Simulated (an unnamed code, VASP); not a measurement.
# Cross-check of Mg27Fe7Si28 between VASP and the unnamed code, part 3 of 3

Aim: how closely do two programs agree when they are given the same cell, functional and k mesh? Of the first pair: The structure shown is frame 30 of the unnamed code's trajectory.

VASP 6.6.1 and the unnamed code.

So far. Step 6 (VASP: single point, PBE, pair 2): The run ends at a pressure of -5.05 GPa, with forces up to 1.2 eV/Å.

## (9) VASP: single point, PBE, pair 3

Level of this step: PBE, spin-polarised from a ferromagnetic start; plane waves and PAW (Mg, Si, Fe) (VASP).

The same cell, functional, mesh and smearing now go to VASP, with its own data sets.

Contents of INCAR:

```
SYSTEM = Mg27Fe7Si28
PREC = Accurate
ENCUT = 520
EDIFF = 1E-06
NELM = 200
ISMEAR = 0
SIGMA = 0.05
LREAL = Auto
ALGO = Normal
GGA = PE
NBANDS = 160
ISPIN = 2
MAGMOM = 0.01 0 0 -0 -0.01 -0.01 -0.01 -0 0.02 -0 0.01 -0 0 0.01 0 0.01 0.01 0 -0 0.01 0 0 0 -0 0.02 -0 0 -0.02 -0.03 -0.01 -0.02 -0.05 0.02 0 -0.02 -0.01 -0.01 0 0 -0 -0.03 -0.01 -0.01 0.01 -0.01 -0.01 -0.04 0.01 0 -0.02 -0.01 -0.05 0 -0 0.02 0.7 2.11 1.88 2.11 2.03 2.27 2.48
LASPH = .TRUE.
LMAXMIX = 4
LORBIT = 11
LWAVE = .FALSE.
LCHARG = .FALSE.
ISIF = 2
GGA_COMPAT = .FALSE.
NCORE = 2
```

Contents of POSCAR:

```
Mg27Fe7Si28
1.0
   11.4044600000      0.0000000000      0.0000000000
    0.0000000000     11.4044600000      0.0000000000
    0.0000000000      0.0000000000     11.4044600000
Mg Si Fe
27 28 7
Direct
    0.9050669650      0.5660417065      0.0500365646
    0.4808118929      0.3164288357      0.0205796680
    0.4188887505      0.1843489302      0.7867711404
    0.0348021739      0.1375952917      0.2550493403
    0.5582815846      0.5885592128      0.0368978452
    0.7915236671      0.1834983857      0.7026461577
    0.4335496814      0.0555133693      0.0707530212
    0.4155917948      0.4282710448      0.4809784944
    0.2247191011      0.4523756495      0.2568644197
    0.9618780723      0.8529294679      0.1937750669
    0.6231421742      0.6114186906      0.5415337508
    0.1492573958      0.4802331719      0.9781085645
    0.2262272830      0.9654643885      0.4785759256
    0.2858881525      0.2178533661      0.4306736137
    0.7871657229      0.3311949886      0.9661097500
    0.0272261905      0.1370691817      0.5269166624
    0.1516161221      0.4075247754      0.6657833865
    0.2305852272      0.7271891874      0.3265213785
    0.9896829837      0.8218889803      0.6666163939
    0.8477735903      0.5105546427      0.7199902494
    0.1298527067      0.0506030097      0.9883414033
    0.8749647068      0.7086701168      0.4404241849
    0.3843671686      0.5047586646      0.7442088446
    0.1567193887      0.7909011036      0.9638597531
    0.3954067093      0.7985735405      0.6912646456
    0.6224582313      0.8899851462      0.7595624870
    0.6977621036      0.8604966829      0.0288395943
    0.2239123992      0.2622219728      0.0880357334
    0.7977405331      0.9474188168      0.5996864385
    0.0242221026      0.1637078827      0.7695936502
    0.8972717691      0.0778642742      0.0587927881
    0.5851833406      0.0779870331      0.2742523539
    0.8632412232      0.3998260330      0.3113255691
    0.6940881024      0.8594356945      0.3061521545
    0.6806021504      0.1277921094      0.0781185606
    0.0032180393      0.3693642663      0.1427248638
    0.4053501876      0.7713824241      0.1743879149
    0.6331645689      0.1194181925      0.8735091359
    0.3143682384      0.6220724173      0.5589041480
    0.0237363277      0.6230194152      0.8414778078
    0.4398191585      0.8054129700      0.3904875812
    0.9176760671      0.8148829493      0.9617991558
    0.1292213748      0.9960927567      0.7492507317
    0.1137975845      0.6028957092      0.4746213324
    0.5092042938      0.3911627556      0.2590302390
    0.6279385433      0.3801056780      0.7782481591
    0.4893962537      0.0824852733      0.5864635415
    0.1996850355      0.2869929834      0.8616365878
    0.8692388767      0.9542407093      0.4061130470
    0.2390731345      0.8817164513      0.1436192507
    0.8378564176      0.1868391840      0.3855596845
    0.5866564484      0.2797414345      0.5943902649
    0.6759373087      0.5167627402      0.3187963306
    0.9473837429      0.4756823208      0.5108790771
    0.7616406213      0.6757180963      0.2014036614
    0.7870605009      0.0418257419      0.2311376426
    0.5114051871      0.2280511309      0.4090241888
    0.6949824893      0.0850544436      0.4890630508
    0.6811370288      0.3516518976      0.4375393486
    0.4386529481      0.0176632651      0.4075423124
    0.6826101367      0.2618186218      0.2479030134
    0.6085163173      0.9008054743      0.5050392566
```

Contents of KPOINTS:

```
Automatic mesh
0
Gamma
1 1 1
0 0 0
```

Potentials, in the order of the species: Mg, Si and Fe (PBE family, release 64).

Started as:

```sh
mpirun -np 8 vasp_gam
```

The log of the run:

```text
[... set-up lines as in an earlier step ...]
 entering main loop
       N       E                     dE             d eps       ncg     rms          rms(c)
DAV:   1     0.134531457754E+04    0.13453E+04   -0.84659E+04   640   0.120E+03
DAV:   2    -0.411595886835E+02   -0.13865E+04   -0.12796E+04   672   0.240E+02
DAV:   3    -0.238575787700E+03   -0.19742E+03   -0.17833E+03   872   0.103E+02
DAV:   4    -0.252567876015E+03   -0.13992E+02   -0.13594E+02   872   0.284E+01
[...]
DAV:  30    -0.232717664027E+03   -0.24949E-05   -0.89867E-06   864   0.171E-02    0.207E-02
DAV:  31    -0.232717665110E+03   -0.10827E-05   -0.44242E-06   744   0.947E-03    0.110E-02
DAV:  32    -0.232717665649E+03   -0.53878E-06   -0.26365E-06   552   0.653E-03
   1 F= -.23271767E+03 E0= -.23270981E+03  d E =-.157076E-01  mag=    14.0136
```

From OUTCAR (step 9):

```text
  Total      -52.8357697    -46.5739722    -44.5924441      3.6164670      0.8565215      4.3725113
  in kB      -57.0708632    -50.3071464    -48.1667873      3.9063478      0.9251767      4.7229935
  external PRESSURE =     -51.8482656 kB  Pullay stress =       0.0000000 kB

 POSITION                                       TOTAL-FORCE (eV/Angst)
 -----------------------------------------------------------------------------------
     10.32180      6.45540      0.57064        -0.041692      0.296989     -0.131785
      5.48340      3.60870      0.23470         0.180586      0.205768      0.132532
      4.77720      2.10240      8.97270        -0.407138     -0.049992      0.009745
      0.39690      1.56920      2.90870         0.198263      0.027452     -0.196045
      6.36690      6.71220      0.42080        -0.129268      0.174205      0.440576
      9.02690      2.09270      8.01330         0.045511     -0.104287     -0.127201
      4.94440      0.63310      0.80690        -0.407833     -0.305113      0.255926
      4.73960      4.88420      5.48530         0.124972      0.276403     -0.044188
[...]
2.62970      8.29320      3.72380        -0.498390     -0.132847     -0.121812
     11.28680      9.37320      7.60240         0.235093     -0.271412      0.362612
      9.66840      5.82260      8.21110        -0.234220     -0.063852      0.057611
      1.48090      0.57710     11.27150         0.043305      0.209042      0.023432
      9.97850      8.08200      5.02280        -0.034615     -0.304671     -0.094465
[...]
-----------------------------------------------------------------------------------
    total drift:                               -0.000617      0.006668     -0.004528

  FREE ENERGIE OF THE ION-ELECTRON SYSTEM (eV)
  ---------------------------------------------------
  free  energy   TOTEN  =      -232.7176656488 eV

  energy  without entropy=     -232.7019580213  energy(sigma->0) =     -232.70981184

 magnetization (x)
# of ion       s       p       d       tot
------------------------------------------
    1        0.003   0.001  -0.000   0.003
    2        0.002   0.001  -0.000   0.002
    3       -0.000   0.002   0.000   0.001
    4       -0.000  -0.002   0.000  -0.002
    5       -0.004  -0.000   0.000  -0.005
    6       -0.002  -0.001  -0.000  -0.003
    7       -0.008   0.001  -0.000  -0.007
    8        0.000  -0.002   0.000  -0.001
    9        0.007   0.002   0.000   0.009
   10       -0.002   0.000   0.000  -0.001
   11       -0.001   0.004   0.000   0.003
   12       -0.002   0.001  -0.000  -0.001
   13        0.001   0.001   0.000   0.002
[...]
--------------------------------------------------
tot          0.108  -0.210  13.749  13.647

[... 2 parts as in an earlier step ...]

[... 1 further part left out ...]
[key lines of the parts left out:]
E-fermi :   3.1183
```

The run ends at a pressure of -5.18 GPa, with forces up to 1.4 eV/Å.

## (10) Side by side

What differs besides the data sets and the points named for the pairs above, as far as they apply: the data sets hold 494 valence electrons in the unnamed code (on its default PAW (the set named soft_2) files) and 222 in VASP. Total energies have different zeros and are not compared.

Forces on 10 of the 62 atoms, those with the largest forces and the largest differences (eV/Å; atoms numbered as in POSCAR):

| atom | unnamed code x, y, z | VASP x, y, z |
| --- | --- | --- |
| Mg24 | -0.408, -0.636, -0.938 | -0.416, -0.633, -0.940 |
| Si30 | 0.174, 1.323, 0.301 | 0.172, 1.319, 0.299 |
| Si37 | 0.995, -0.391, 0.024 | 0.986, -0.384, 0.031 |
| Si43 | 0.773, -0.978, -0.297 | 0.768, -0.978, -0.297 |
| Si48 | 0.342, -0.993, -0.021 | 0.344, -0.994, -0.023 |
| Si50 | -0.369, 1.113, 0.320 | -0.363, 1.112, 0.318 |
| Si52 | -0.277, -0.533, 0.403 | -0.287, -0.536, 0.428 |
| Fe58 | -0.453, 0.875, -0.326 | -0.466, 0.856, -0.323 |
| Fe60 | 0.748, -0.129, -0.538 | 0.725, -0.135, -0.547 |
| Fe62 | -0.775, -0.542, -0.436 | -0.764, -0.524, -0.434 |

The forces differ by 5.9 meV/Å r.m.s., which is 1.5 % of the r.m.s. force of 0.382 eV/Å (both taken over all components). Moments aren't recorded for both runs of this pair, so they may hold unlike magnetic states.

## (11) Summary of results

| Property | Result |
| --- | --- |
| r.m.s. force difference (single point, PBE, pair 1) | 1.3 % of the r.m.s. force |
| r.m.s. force difference (single point, PBE, pair 2) | 1.7 % of the r.m.s. force |
| r.m.s. force difference (single point, PBE, pair 3) | 1.5 % of the r.m.s. force |

In words: The r.m.s. force difference is 1.7 % of the r.m.s. force (single point, PBE, pair 2), within the 3 % picked in this series as the mark of a large difference. The data sets hold unlike numbers of valence electrons (494 in the unnamed code and 222 in VASP), so part of the differences may come from the potentials. Such differences can come from data sets, numerical settings and the points named under the comparisons, not from the functional's error against experiment.

[Lines on the potential files, build, host, timing and source positions are cut from VASP's logs without a mark.]

[Logs are printed without paths, hosts, clocks, repeated set-up lines and the standing remarks that a program may print on its own settings, such as how far it seeks lower states.]

[Hosts, paths, dates, database ids (printed as entryN), source tags and the programs' standing remarks are cut or masked in the printed files.]

[VASP runs that did not converge can be left out without a line of their own.]
